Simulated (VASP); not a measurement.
PbO (litharge) is relaxed at rising pressure, each step from the one before. Symmetry mostly holds the structure type, and other phases were not tried. The mesh follows the cell, and a change of mesh leaves a small step in the series.

Here is the system:

PbO is taken in the tetragonal space group P4/nmm, origin choice 1 (No. 129), Pearson symbol tP4. Lattice parameters: a = 4.057 Å, b = 4.057 Å, c = 5.452 Å, α = 90.00°, β = 90.00°, γ = 90.00°. Pb on 2c has 4 O at 2.352 Å. O on 2a is coordinated by 4 Pb at 2.352 Å (tetrahedral). (Neighbours: up to the widest gap in distance over summed covalent radii, below 1.35, at either atom; cation-cation and far metal-metal contacts left out.)

The numbers are results of PBE GGA, VASP's PBE PAW potentials (set 64) (plane waves; VASP 6.6.1), not measurements. Run with 620 eV cut-off, 6×6×4 Γ-centred mesh, Gaussian smearing of 0.050 eV (at 45 GPa first-order Methfessel-Paxton smearing of 0.1 eV), potentials Pb_d O.

Without a dispersion term in the relaxation, distances and binding between the weakly bound layers, chains or molecules are unreliable, and so is what depends on them. Unless said otherwise, spin-orbit coupling is left out, though it shifts the bands of the heavy elements here.

| P (GPa) | V (Å³/atom) | H − H(0) (eV/atom) | space group | k-mesh |
|---|---|---|---|---|
| 0 | 22.43 | 0.000 | P4/nmm | 6×6×4 |
| 5 | 18.53 | 0.628 | P4/nmm | 6×6×5 |
| 10 | 16.93 | 1.181 | P4/nmm | 6×6×5 |
| 20 | 15.16 | 2.180 | P4/nmm | 6×6×6 |
| 30 | … | … | P4/nmm | 6×6×6 |
| 45 | … | … | P4/nmm | 8×8×9 |

Task: What belongs in the gaps?

Result: 
- 45, V (Å³/atom): 13.10
- 45, H − H(0) (eV/atom): 4.365
- 30, V (Å³/atom): 14.12
- 30, H − H(0) (eV/atom): 3.093

Pressures at which the relaxation failed are left out.

The compound is PbO in the litharge structure.
